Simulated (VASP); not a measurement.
Input:

```
Fe2O3
1.0
    2.50776     1.44786     4.52256
   -2.50776     1.44786     4.52256
    0.00000    -2.89571     4.52256
Fe O
4 6
Direct
  0.85482   0.85482   0.85482
  0.14518   0.14518   0.14518
  0.64518   0.64518   0.64518
  0.35482   0.35482   0.35482
  0.44460   0.75000   0.05540
  0.55540   0.25000   0.94460
  0.05540   0.44460   0.75000
  0.94460   0.55540   0.25000
  0.75000   0.05540   0.44460
  0.25000   0.94460   0.55540
```

Calculation: PBE GGA, VASP's PBE PAW potentials (set 64) (plane waves; VASP). Settings: 400 eV cut-off, 4×4×4 Γ-centred mesh, Gaussian smearing of 0.050 eV, potentials Fe O.

At this cut-off the stress carries a Pulay error, which pulls relaxed volumes low. The run has a spin-polarised start. Other spin orders were not tried in this run. The structure is that of hematite, whose ground state is an antiferromagnetic, high-spin insulator, so the results below belong to a ferromagnetic state that is not the ground state.

Q: Predict the cell moment, energy per atom (σ→0), pressure, largest force, band gap (on the k-mesh) with the smallest direct gap where there is one.

A: 
The band gap (on the k-mesh) comes out as none (metal, semimetal or under 0.01 eV) and the cell moment is 12.98 μB. The energy per atom (σ→0) is -7.376 eV/atom and the pressure comes out as -8.25 GPa. The largest force is 0.907 eV/Å.

Q: Give the moment on each site (PAW-sphere projection).

A: 
```tsv
site	moment (μB)
Fe1	2.97
Fe2	2.97
Fe3	2.97
Fe4	2.97
O5	0.12
O6	0.12
O7	0.12
O8	0.12
O9	0.12
O10	0.12
```

The structure comes from a computed database's Fe2O3 entry; how it stands against other phases isn't given here. The cell was not relaxed at this level. The k-mesh is coarse (spacing up to 0.38 per Å, 2π included), so the numbers may not be converged in it.
